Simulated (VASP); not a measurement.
# LaSb (strained zincblende): one r²SCAN single-point calculation in two programs

```
La Sb
1.0
     0.00000    3.63697    3.63697
     3.75081    0.00000    3.63697
     3.75081    3.63697    0.00000
La Sb
1 1
Direct
  0.00000 0.00000 0.00000
  0.25000 0.25000 0.25000
```

The two codes use different PAW datasets and cutoffs. VASP's cell holds 16 valence electrons and the unnamed code's 26. The unnamed code's stress includes a Pulay correction; VASP's doesn't.

Cutoffs: 520 eV in VASP, 500 eV in the unnamed code. k meshes: 6×6×6 and 6×6×6.

|  | VASP | unnamed code |
| --- | --- | --- |
| gap between bands v and c | 1.52 eV | 1.53 eV |
| least direct gap | 1.52 eV | 1.53 eV |
| pressure | -1.0 GPa | -1.0 GPa |

Band v is the last that the valence electrons fill when counted band by band, and c is the next. Levels in eV from the top of v, the unnamed code:

```
point    v−1      v     c   c+1
    Γ  -0.90  -0.90  1.96  2.51
    X  -0.09  -0.04  1.64  2.39
    K  -0.45  -0.23  1.61  2.43
    L  -0.64  -0.55  2.32  2.42
    W  -0.93  -0.08  1.57  2.40
```

VASP:

```csv
point,v−1,v,c,c+1
Γ,-0.89,-0.89,1.99,2.56
X,-0.09,-0.04,1.63,2.43
K,-0.45,-0.23,1.61,2.47
L,-0.64,-0.55,2.36,2.47
W,-0.92,-0.08,1.56,2.44
```

Cost: the r2SCAN single point behind this (2 atoms in its input) took 3.9 min on one MPI rank of Intel Xeon Platinum 8488C. Command: `mpirun -np 1 vasp_std`. The host was shared, so the time is rough.
